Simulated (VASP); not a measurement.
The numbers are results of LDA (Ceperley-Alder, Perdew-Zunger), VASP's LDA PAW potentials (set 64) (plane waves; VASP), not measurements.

VASP ran on this input.

File KPOINTS:
```
Regular mesh
0
Gamma
  8 8 5
0 0 0
```

### INCAR
```
# general
SYSTEM =MnSb
PREC   =Accurate
ENCUT  =400
LREAL  =.FALSE.
LASPH  =.TRUE.

# electronic loop
EDIFF  =1E-6
NELM   =100
ALGO   =Normal
LMAXMIX=4

# smearing
ISMEAR =1
SIGMA  =0.1

# spin
ISPIN  =2
MAGMOM =2*3.6 2*0.0

# ions
IBRION =2
NSW    =60
ISIF   =3
EDIFFG =-0.02

# output
LWAVE  =.FALSE.
LCHARG =.FALSE.
LORBIT =10
```

**POSCAR**
```
MnSb
1.0
  1.9401972321  -3.3605202499   0.0000000000
  1.9401972321   3.3605202499   0.0000000000
  0.0000000000   0.0000000000   5.2623110079
Mn Sb
2 2
Direct
  0.0000000000   0.0000000000   0.5000000000
  0.0000000000   0.0000000000   0.0000000000
  0.3333330000   0.6666670000   0.2500000000
  0.6666670000   0.3333330000   0.7500000000
```

POTCAR, in this order: Mn_pv Sb (LDA.64 set). Program: vasp_std.

The moments were started parallel, and other spin orders were not tried in this run. Unless said otherwise, spin-orbit coupling is left out, though it shifts the bands of the heavy elements here.

Problem. What does the run give for the energy per atom (σ→0), cell moment, volume per atom, band gap (on the k-mesh)?

Solution. 
The energy per atom (σ→0) is -7.365 eV/atom. The cell moment is 4.25 μB and the band gap (on the k-mesh) is none (metal, semimetal or under 0.01 eV). The volume per atom is 17.36 Å³/atom.

### OSZICAR
```
...
       N       E                     dE             d eps       ncg     rms          rms(c)
DAV:   1    -0.294609654897E+02   -0.80851E-03   -0.16580E-02  3216   0.987E-01    0.198E-01
DAV:   2    -0.294604710310E+02    0.49446E-03   -0.12633E-03  3496   0.383E-01    0.120E-01
DAV:   3    -0.294603761577E+02    0.94873E-04   -0.68813E-04  3296   0.302E-01    0.833E-02
DAV:   4    -0.294602984683E+02    0.77689E-04   -0.17722E-04  3438   0.137E-01    0.166E-02
DAV:   5    -0.294602972500E+02    0.12183E-05   -0.10495E-05  3220   0.232E-02    0.692E-03
DAV:   6    -0.294602964581E+02    0.79185E-06   -0.59691E-07  1592   0.751E-03
   8 F= -.29460296E+02 E0= -.29459406E+02  d E =-.140047E-03  mag=     4.2454
```

The compound is MnSb in the NiAs type structure. This run relaxes it. Symmetry was kept, so distortions that lower it aren't found. The start is the result of an earlier pass.
